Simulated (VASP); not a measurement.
Output of a VASP run:

OUTCAR:
```
 ion  position               nearest neighbor table
   1  0.000  0.000  0.000-   2 2.77   2 2.77   2 2.87   2 2.87
   2  0.237  0.263  0.263-   1 2.77   1 2.77   1 2.87   1 2.87
  LATTYP: Found a face centered orthorhombic cell.
 ALAT       =     6.3857280000
 B/A-ratio  =     1.0165500316
 C/A-ratio  =     1.0390010348
 Subroutine PRICEL returns:
 Original cell was already a primitive cell.
 Subroutine GETGRP returns: Found  2 space group operations
The static configuration has the point symmetry C_2 .
The dynamic configuration has the point symmetry C_2 .
 Subroutine INISYM returns: Found  2 space group operations
 Subroutine IBZKPT returns following result:
 Found     68 irreducible k-points:

 Following reciprocal coordinates:
            Coordinates               Weight
  0.000000  0.000000  0.000000      1.000000
  0.166667 -0.000000  0.000000      4.000000
 -0.000000  0.166667  0.000000      4.000000
  0.333333 -0.000000  0.000000      4.000000
 -0.000000  0.333333  0.000000      4.000000
  0.500000 -0.000000  0.000000      2.000000
 -0.000000  0.500000  0.000000      2.000000
  0.166667  0.166667  0.000000      2.000000
  0.333333  0.166667 -0.000000      4.000000
  0.166667  0.333333  0.000000      4.000000
  0.500000  0.166667  0.000000      4.000000
  0.166667  0.500000  0.000000      4.000000
 -0.333333  0.166667  0.000000      4.000000
  0.166667 -0.333333  0.000000      4.000000
 -0.166667  0.166667  0.000000      4.000000
  0.333333  0.333333  0.000000      2.000000
  0.500000  0.333333 -0.000000      4.000000
  0.333333  0.500000  0.000000      4.000000
 -0.333333  0.333333  0.000000      4.000000
  0.500000  0.500000  0.000000      1.000000
  0.166667  0.000000  0.166667      2.000000
  0.333333  0.000000  0.166667      4.000000
 -0.166667  0.166667 -0.166667      4.000000
  0.500000 -0.000000  0.166667      4.000000
 -0.166667  0.333333 -0.166667      4.000000
 -0.333333  0.000000  0.166667      4.000000
 -0.166667  0.500000 -0.166667      4.000000
 -0.166667  0.000000  0.166667      4.000000
  0.000000  0.166667  0.166667      2.000000
  0.333333  0.166667  0.166667      2.000000
  0.000000  0.166667 -0.166667      2.000000
  0.500000  0.166667  0.166667      4.000000
 -0.000000  0.333333 -0.166667      4.000000
 -0.333333  0.166667  0.166667      4.000000
 -0.000000  0.500000 -0.166667      4.000000
 -0.166667  0.166667  0.166667      4.000000
  0.000000 -0.333333 -0.166667      4.000000
  0.500000  0.333333  0.166667      2.000000
  0.166667  0.333333 -0.166667      2.000000
 -0.333333  0.333333  0.166667      4.000000
   k-points           NKPTS =     68   k-points in BZ     NKDIM =     68   number of bands    NBANDS=     13
   number of dos      NEDOS =    301   number of ions     NIONS =      2
   total plane-waves  NPLWV =  27000
   dimension x,y,z NGX =    30 NGY =   30 NGZ =   30
   dimension x,y,z NGXF=    60 NGYF=   60 NGZF=   60
   ions per type =               1   1
   PREC   = accura    normal or accurate (medium, high low for compatibility)
   ISTART =      0    job   : 0-new  1-cont  2-samecut
   ICHARG =      2    charge: 1-file 2-atom 10-const
   ISPIN  =      1    spin polarized calculation?
   LNONCOLLINEAR =      F non collinear calculations
   LSORBIT =      F    spin-orbit coupling
   INIWAV =      1    electr: 0-lowe 1-rand  2-diag
   ENCUT  =  400.0 eV  29.40 Ry    5.42 a.u.   7.42  7.51  7.57*2*pi/ulx,y,z
   NELM   =    100;   NELMIN=  2; NELMDL= -5     # of ELM steps
   EDIFF  = 0.1E-05   stopping-criterion for ELM
   LREAL  =      F    real-space projection
   NLSPLINE    = F    spline interpolate recip. space projectors
   LMAXMIX     =    4 max onsite mixed and CHGCAR
   VOSKOWN=      0    Vosko Wilk Nusair interpolation
   EDIFFG = 0.1E-04   stopping-criterion for IOM
   NSW    =      0    number of steps for IOM
...
```

**OSZICAR**
```
       N       E                     dE             d eps       ncg     rms          rms(c)
DAV:   1     0.912388141774E+02    0.91239E+02   -0.72523E+03  1784   0.964E+02
DAV:   2    -0.153345997921E+01   -0.92772E+02   -0.89410E+02  2048   0.258E+02
DAV:   3    -0.496205166302E+01   -0.34286E+01   -0.34229E+01  2103   0.534E+01
DAV:   4    -0.499451898837E+01   -0.32467E-01   -0.32465E-01  2512   0.449E+00
DAV:   5    -0.499459334102E+01   -0.74353E-04   -0.74352E-04  2098   0.204E-01    0.577E+00
DAV:   6    -0.477441077748E+01    0.22018E+00   -0.46448E-01  2023   0.895E+00    0.465E+00
DAV:   7    -0.475815980154E+01    0.16251E-01   -0.12493E-01  2068   0.260E+00    0.176E+00
DAV:   8    -0.475886394583E+01   -0.70414E-03   -0.11260E-02  1863   0.147E+00    0.514E-01
DAV:   9    -0.475918265371E+01   -0.31871E-03   -0.10166E-03  2068   0.377E-01    0.120E-01
DAV:  10    -0.475924855278E+01   -0.65899E-04   -0.13381E-04  1888   0.121E-01    0.539E-02
DAV:  11    -0.475929053473E+01   -0.41982E-04   -0.83883E-05  1856   0.696E-02    0.350E-02
DAV:  12    -0.475928939390E+01    0.11408E-05   -0.33978E-06  2100   0.187E-02    0.208E-02
DAV:  13    -0.475928915235E+01    0.24155E-06   -0.70419E-07  1279   0.472E-03
   1 F= -.47592892E+01 E0= -.47592892E+01  d E =-.879049E-14
```

File OUTCAR:
```
------------------------ aborting loop because EDIFF is reached ----------------------------------------
  FORCE on cell =-STRESS in cart. coord.  units (eV):
  Direction    XX          YY          ZZ          XY          YZ          ZX
  --------------------------------------------------------------------------------------
  Total        0.7030854      0.9134036      1.0004402      0.0000000     -0.5526176      0.0000000
  in kB       16.3833486     21.2841988     23.3123317      0.0000000    -12.8771370      0.0000000
  external PRESSURE =      20.3266264 kB  Pullay stress =       0.0000000 kB
  volume of cell :       68.76
      direct lattice vectors                 reciprocal lattice vectors
     0.000000000  3.245706000  3.192864000    -0.150720943  0.154049689  0.156599216
     3.317389000  0.000000000  3.192864000     0.150720943 -0.154049689  0.156599216
     3.317389000  3.245706000  0.000000000     0.150720943  0.154049689 -0.156599216
  FREE ENERGIE OF THE ION-ELECTRON SYSTEM (eV)
  ---------------------------------------------------
  free  energy   TOTEN  =        -4.7592891523 eV

  energy  without entropy=       -4.7592891523  energy(sigma->0) =       -4.75928915
```
(Selected blocks of OUTCAR.)

File POSCAR:
```
CdTe
1
    0.0000000000     3.2457060000     3.1928640000
    3.3173890000     0.0000000000     3.1928640000
    3.3173890000     3.2457060000     0.0000000000
Cd Te
1 1
Direct
  0.0000000000   0.0000000000   0.0000000000
  0.2370860000   0.2629140000   0.2629140000
```

Task: Reconstruct the remaining input files.

Result: Several could match; the one computed here: the input of the run itself, PBE GGA, plane waves, VASP's PBE PAW potentials (set 64).

**INCAR**
```
# general
SYSTEM  = CdTe
PREC    = Accurate
ENCUT   = 400   # plane-wave cut-off (eV)
LREAL   = F
LASPH   = T   # aspherical one-centre terms

# electronic loop
EDIFF   = 1E-6
NELM    = 100   # most electronic steps
ALGO    = Normal   # blocked Davidson
LMAXMIX = 4   # l cut-off of mixed one-centre charges

# smearing
ISMEAR  = 0
SIGMA   = 0.05   # width (eV)

# functional
GGA     = PE

# ions
ISIF    = 2

# output
LWAVE   = F
LCHARG  = F
```

### KPOINTS
```
kpoints
0
Gamma
6 6 6
```

POTCAR, in this order: Cd Te (PBE.64 set). Program: vasp_std.

The compound is CdTe in the zinc blende structure. The cell was not relaxed at this level, atoms are displaced from their ideal sites.
